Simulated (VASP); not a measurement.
Input of a VASP 6.6.1 run:

The input INCAR:

```
SYSTEM = Sn2H3Br
ALGO     = Fast           ! electronic algorithm
EDIFF    = 1E-4           ! SCF threshold, eV
EDIFFG   = -0.08          ! ionic threshold
ENCUT    = 520            ! plane-wave cutoff, eV
GGA      = PE             ! functional
IBRION   = 2              ! ionic algorithm
ISIF     = 3              ! what is computed and relaxed
ISMEAR   = 0              ! smearing method
LASPH    = .True.         ! aspherical terms in the spheres
LCHARG   = .False.        ! write CHGCAR
LREAL    = .False.        ! projectors in reciprocal space
LWAVE    = .False.        ! write WAVECAR
NELM     = 60             ! most SCF steps
NSW      = 24             ! ionic steps
PREC     = Normal         ! precision mode
SIGMA    = 0.15           ! smearing width, eV
```

KPOINTS

```
k-points
0
Gamma
  4 4 2
  0 0 0
```

File POSCAR:

```
Sn2H3Br
1.0
    4.3601765100      0.0000000000      0.0000000000
   -2.1800882600      3.7760236300      0.0000000000
    0.0000000000      0.0000000000      7.0685342800
Sn H Br
2 3 1
Direct
    0.6666666700      0.3333333300      0.2610306700
    0.3333333300      0.6666666700      0.7389693300
    0.0000000000      0.0000000000      0.5000000000
    0.6666666700      0.3333333300      0.6394515600
    0.3333333300      0.6666666700      0.3605484400
    0.0000000000      0.0000000000      0.0000000000
```

Potentials or basis: VASP PAW PBE potentials, release 64 (Sn_d, H, Br).

Run with:

```bash
$ cat potpaw_PBE.64/Sn_d/POTCAR potpaw_PBE.64/H/POTCAR potpaw_PBE.64/Br/POTCAR > POTCAR
$ mpirun -np 1 vasp_std > vasp.out
```

Q: What does it give for the band gap on the k mesh?

A: None (metal or under the smearing width).

Q: What does it give for the relaxed volume?

A: 17.06 Å³/atom.

Forces in eV/Å, atoms in the order of the input:
```
Sn   0.000  0.000 -0.043
Sn   0.000  0.000  0.043
H    0.000  0.000  0.000
H    0.000  0.000  0.025
H    0.000  0.000 -0.025
Br   0.000  0.000  0.000
```

Caveat: the k mesh is coarse (spacing up to 0.44 Å⁻¹), so the values aren't converged; the relaxation stopped at a loose force limit of 0.08 eV/Å, so its end isn't a converged minimum.

The PBE cell relaxation behind this (6 atoms in its input) took 3.8 min of wall time on one MPI rank of AMD EPYC 7R43 (Zen 3). The host was shared, so the time is rough.
